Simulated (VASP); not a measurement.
OSZICAR of a VASP run on Sn (diamond):

**OSZICAR**
```
       N       E                     dE             d eps       ncg     rms          rms(c)
DAV:   1     0.170911537380E+03    0.17091E+03   -0.15260E+04  2024   0.258E+03
DAV:   2    -0.316694386274E+02   -0.20258E+03   -0.19990E+03  2020   0.467E+02
DAV:   3    -0.508131437189E+02   -0.19144E+02   -0.18964E+02  2240   0.151E+02
DAV:   4    -0.513917275182E+02   -0.57858E+00   -0.57760E+00  2308   0.281E+01
DAV:   5    -0.514155529598E+02   -0.23825E-01   -0.23824E-01  2784   0.520E+00    0.787E+00
DAV:   6    -0.472694793851E+02    0.41461E+01   -0.12293E+00  2520   0.215E+01    0.350E+00
DAV:   7    -0.474368539419E+02   -0.16737E+00   -0.49429E-01  2578   0.106E+01    0.150E+00
DAV:   8    -0.472145163418E+02    0.22234E+00   -0.17255E-01  2234   0.590E+00    0.301E-01
DAV:   9    -0.472318966928E+02   -0.17380E-01   -0.15244E-02  2052   0.115E+00    0.172E-01
DAV:  10    -0.472316966283E+02    0.20006E-03   -0.76805E-03  2596   0.159E+00    0.104E-01
DAV:  11    -0.472316260592E+02    0.70569E-04   -0.14700E-03  2048   0.429E-01    0.477E-02
DAV:  12    -0.472324520896E+02   -0.82603E-03   -0.23450E-04  2062   0.211E-01    0.282E-02
DAV:  13    -0.472326595465E+02   -0.20746E-03   -0.20490E-04  2230   0.206E-01    0.370E-03
DAV:  14    -0.472326537698E+02    0.57767E-05   -0.17906E-05  2048   0.452E-02    0.458E-03
DAV:  15    -0.472326562372E+02   -0.24675E-05   -0.23059E-06  1750   0.169E-02    0.234E-03
DAV:  16    -0.472326602170E+02   -0.39798E-05   -0.27629E-06  1568   0.232E-02    0.743E-04
DAV:  17    -0.472326620267E+02   -0.18097E-05   -0.38667E-07  1018   0.107E-02    0.991E-04
DAV:  18    -0.472326618191E+02    0.20767E-06   -0.27423E-07  1018   0.887E-03
   1 F= -.33938473E+02 E0= -.33938432E+02  d E =-.339385E+02
```

### Question
Which electronic solver shows in the log?

### Answer
It is blocked Davidson (ALGO = Normal, or the opening steps of other solvers). The INCAR had ALGO = Normal.

### Question
Can the final energy be trusted as converged?

### Answer
The run converged. It stopped with EDIFF = 1E-6, NELM = 100, NSW = 40 and EDIFFG = -0.02 after 1 ionic step (r2SCAN meta-GGA, plane waves, VASP's PBE PAW potentials (set 64)).

The compound is Sn in the diamond structure, grey tin, stable below 13 °C at ambient pressure. This run holds it at an external pressure of 45 GPa (PSTRESS = 450), where real tin takes denser structures, so the cell is hypothetical. F and E0 in the last line include the pV term, which is why they lie far above the energy of the last DAV step.
